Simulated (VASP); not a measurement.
Level of theory: revPBE GGA, VASP's PBE PAW potentials (set 64) (plane waves; VASP).

VASP input:

INCAR:
```
LWAVE = F
NSW = 60
PREC = Accurate
EDIFF = 1E-6
ISMEAR = 0   ! Gaussian
EDIFFG = -0.01   ! ionic stop
IBRION = 2   ! conjugate gradients
LASPH = T   ! aspherical one-centre terms
ISIF = 3
LCHARG = F
ENCUT = 520
NELM = 100   ! most electronic steps
LREAL = F
GGA = RE   ! revPBE
SIGMA = 0.05   ! width (eV)
ALGO = Normal
LMAXMIX = 6   ! l cut-off of mixed one-centre charges
SYSTEM = GdN
```

KPOINTS:
```
Automatic mesh
0
Gamma
8 8 8
0 0 0
```

POSCAR:
```
GdN
1.0
  0.0000000000   2.5038216125   2.5038216125
  2.5038216125   0.0000000000   2.5038216125
  2.5038216125   2.5038216125   0.0000000000
Gd N
1 1
Direct
  0.0000000000   0.0000000000   0.0000000000
  0.5000000000   0.5000000000   0.5000000000
```

POTCAR, in this order: Gd_3 N (PBE.64 set). Program: vasp_std.

The 4f electrons are frozen in the core of the lanthanide potential, so 4f levels, which can set the real gap, and their magnetism are missing.

Problem. What does the run give for the energy per atom (σ→0), band gap (on the k-mesh)?

Solution. 
The energy per atom (σ→0) comes out as -7.724 eV/atom and the band gap (on the k-mesh) is 0.05 eV.

OSZICAR:
```
...
DAV:   7    -0.154446755254E+02    0.18293E+00   -0.14177E+00   727   0.785E+00    0.165E+01
DAV:   8    -0.154517744050E+02   -0.70989E-02   -0.11118E-01   710   0.376E+00    0.589E+00
DAV:   9    -0.154482129814E+02    0.35614E-02   -0.95765E-03   798   0.943E-01    0.669E-01
DAV:  10    -0.154486162948E+02   -0.40331E-03   -0.60215E-04   797   0.248E-01    0.353E-01
DAV:  11    -0.154486227783E+02   -0.64835E-05   -0.47827E-05   787   0.692E-02    0.228E-02
DAV:  12    -0.154486245448E+02   -0.17665E-05   -0.63248E-06   762   0.267E-02    0.204E-03
DAV:  13    -0.154486246647E+02   -0.11990E-06   -0.22323E-07   515   0.457E-03
   1 F= -.15448625E+02 E0= -.15448492E+02  d E =-.154486E+02
```

The compound is GdN in the rock salt structure. It was relaxed first. The start is the result of an earlier pass.
